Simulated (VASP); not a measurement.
A 63-atom supercell of CdTe (zinc blende) holds Cu on the Cd site with a neighbouring Te vacancy in charge state -1. It is relaxed twice, with the total moment held at 0 and at 2 μB. The numbers are results of PBE GGA, VASP's PBE PAW potentials (set 64) (plane waves; VASP), not measurements. Settings: PREC = Normal, LREAL = Auto, ISYM = 0, NELECT = 570.0, EDIFF = 1E-5, 400 eV cut-off, 1×1×1 Γ-centred mesh, Gaussian smearing of 0.050 eV, potentials Cd Te Cu.

The cell is charged, with a uniform compensating background. The supercell is sampled at Γ alone, which is coarse: total energies, pressure and levels can be off, energies of defects by several tenths of an eV.

**Question.** Which spin state lies lower, and by how much?

**Answer.** The state with 0 μB lies lower, by 1.02 eV.

The cell is a supercell with a defect, built from CdTe (zinc blende).
